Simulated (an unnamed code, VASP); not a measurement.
Given: the input of a run of VASP 6.6.1 on EuMo.

INCAR

```
SYSTEM = EuMo
  PREC = Accurate
  ENCUT = 600
  EDIFF = 1E-7
  ISMEAR = -1
  SIGMA = 0.05
  LREAL = .False.
  LASPH = .True.
  NELM = 100
  ALGO = Normal
  ISIF = 3
  LWAVE = .False.
  LCHARG = .False.
  ISPIN = 2
  MAGMOM = 7 1
  LORBIT = 11
  LMAXMIX = 6
  GGA = RE
  IBRION = 2
  NSW = 60
  EDIFFG = -0.02
```

The input KPOINTS:

```
Automatic mesh
0
Gamma
  6 6 6
  0 0 0
```

POSCAR

```
EuMo
1.0
    3.5314500000      0.0000000000      0.0000000000
    0.0000000000      3.5314500000      0.0000000000
    0.0000000000      0.0000000000      3.5314500000
Eu Mo
1 1
Direct
    0.5000000000      0.5000000000      0.5000000000
    0.0000000000      0.0000000000      0.0000000000
```

Potentials or basis: VASP PAW PBE potentials, release 64 (Eu, Mo_sv).

The run is started by

```console
$ cat potpaw_PBE.64/Eu/POTCAR potpaw_PBE.64/Mo_sv/POTCAR > POTCAR
$ mpirun -np 1 vasp_std > vasp.out
```

Problem. Set up the same calculation for the unnamed code. Potentials there: unnamed-code PAW.

Solution. As run (the cutoff follows the program's own potentials):

File input.yaml:

```yaml
crystal:
  lattice:
    - [3.53145, 0.0, 0.0]
    - [0.0, 3.53145, 0.0]
    - [0.0, 0.0, 3.53145]
  atoms:
    - { symbol: Eu, position: [0.5, 0.5, 0.5], spin: 7.0 }
    - { symbol: Mo, position: [0.0, 0.0, 0.0], spin: 1.0 }
hamiltonian:
  xc: revpbe
  pseudopotentials: { kind: paw }
magnetization:
  spin_polarized: true
kpoints:
  mp_grid: { grid: [6, 6, 6] }
scf:
  occupations: { method: fermi_dirac, width: 0.05 }
output:
  forces: true
  stress: true
  eigenvalues: true
relax:
  f_tol: 0.01
  max_steps: 40
  cell: { stress_tol: 0.05 }
```

Potentials or basis: unnamed-code PAW.

The run is started by

```sh
$ dft run input.yaml --threads 2 --pin off --max-ram 5632MiB --backend cpu --events-out ev --progress --plain --runs-dir out
```

Both were run:

|  | VASP | unnamed code | unnamed code less VASP |
| --- | --- | --- | --- |
| gap on the k mesh at the Fermi level, each at its own relaxed structure (eV) | none | none | - |
| net moment per atom (μB) | 2.00 | 2.00 | -0.002 |
| size of the moment on the site where the two differ most (μB) | 6.29 | 6.44 | +0.153 |
| relaxed volume (Å³/atom) | 24.39 | 24.44 | +0.050 |
| relaxed cell length with the largest relative difference (Å) | 3.654 | 3.656 | +0.0025 |
| energy change over the relaxation (meV/atom) | -29 | -27 | +2.1 |

Site moments also hang on the region over which each program counts them. A gap of «none» marks a metal or a gap that the smearing closes.

Caveats: spin-orbit coupling is left out, which moves the levels of the heavy elements; without U or exact exchange the f levels are misplaced, which can close gaps and shift moments and volumes; the PAW data sets were made with another functional, which shifts forces and pressure a little (VASP); the plane-wave basis is chosen anew once the cell has moved, so the energies of steps on either side of that aren't comparable (unnamed code); the PAW data sets come from PBE, with cores solved anew for the run's functional, which leaves a small shift of forces and pressure (unnamed code); the starting moments weren't kept (unnamed code). The state reached can hang on the start; a lower one may exist.

Time and hardware:

- unnamed code: 17 s of wall time on 2 threads of an Arm Neoverse V1, started by `dft run input.yaml --threads 2 --pin off --max-ram 5632MiB --backend cpu --events-out ev --progress --plain --runs-dir out`.

Each time is that of a single run on a shared host, so it is rough. The unnamed code's time covers its whole relaxation, of 6 steps. The unnamed code was a development build.
